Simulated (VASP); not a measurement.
VASP runs on Na (bcc) share one base input (PBE GGA, plane waves, VASP's PBE PAW potentials (set 64)) and change the settings named in each case.

POSCAR:
```
Na
1
   -2.1643130000     2.1486270000     2.1734010000
    2.1643130000    -2.1486270000     2.1734010000
    2.1643130000     2.1486270000    -2.1734010000
Na
1
Direct
  0.0000000000   0.0000000000   0.0000000000
```

KPOINTS:
```
Automatic mesh
0
Gamma
11 11 11
0 0 0
```

**INCAR**
```
LCHARG=.False.
EDIFF=1E-6   # SCF stop (eV)
SYSTEM=Na
NELM=100
LWAVE=.False.
GGA=PE   # PBE
ALGO=Normal   # blocked Davidson
ENCUT=400
LASPH=.True.   # aspherical one-centre terms
ISMEAR=1
SIGMA=0.1
PREC=Accurate
ISIF=2   # forces and stress, cell fixed
LREAL=.False.   # projection in real space or not
```

POTCAR, in this order: Na_pv (PBE.64 set). Program: vasp_std.

| change | electronic steps |
|---|---|
| base run | 9 |
| AMIX = 0.1, BMIX = 1.0, IMIX = 1 | 31 |
| AMIX = 0.1, BMIX = 3.0, IMIX = 4 | 10 |
| AMIX = 1.0, BMIX = 1.0, IMIX = 1 | 12 |
| AMIX = 0.1, BMIX = 0.0001, IMIX = 4 | 10 |
| AMIX = 1.0, BMIX = 0.0001, IMIX = 1 | 15 |

Left out are runs that ran out of time, are held back, or changed the cell or the kind of run, fixed moments of cells without a moment, rows past the twelfth, gaps on odd meshes, pressures of charged cells and columns that move by less than the noise.

The compound is Na in the bcc structure. The cell was not relaxed at this level, it is distorted from the ideal structure.
